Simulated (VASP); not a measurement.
Given:

```
FePt
1.0
    2.68708     0.00000     0.00000
    0.00000     2.68708     0.00000
    0.00000     0.00000     3.68130
Fe Pt
1 1
Direct
  0.00000   0.00000   0.00000
  0.50000   0.50000   0.50000
```

Method: PBE GGA, VASP's PBE PAW potentials (set 64) (plane waves; VASP). Settings: 300 eV cut-off, 12×12×9 Γ-centred mesh, Gaussian smearing of 0.10 eV, potentials Fe Pt.

At this cut-off the stress carries a Pulay error, which pulls relaxed volumes low. Energy and stress use the plane-wave basis of the starting cell. The run has a spin-polarised start.

Q: The ions, cell shape and volume are relaxed. Which structure does the run end with?

A: 
```
FePt
1.0
    2.72695     0.00000     0.00000
    0.00000     2.72695     0.00000
    0.00000     0.00000     3.75563
Fe Pt
1 1
Cartesian
  0.00000   0.00000   0.00000
  1.36347   1.36347   1.87782
```
Space group P4/mmm (123), at a tolerance of 0.03 Å. The cell ends with 3.29 μB, on the sites 2.94 0.33 μB.

Q: How do energy and volume change from the first to the last step?

A: The energy (σ→0) changes by -22.9 meV/atom and the volume by +5.1 %, in 6 ionic steps.

The structure comes from a computed database's FePt entry, with the starting cell rescaled, so the changes in energy and volume mostly reflect that choice of start; how it stands against other phases isn't given here. This run relaxes it. Symmetry was kept, so distortions that lower it aren't found. The run is one of a series of settings (EDIFFG = -0.01, IBRION = 2, ISIF = 3, NSW = 50 against the base run), some of them coarse on purpose.
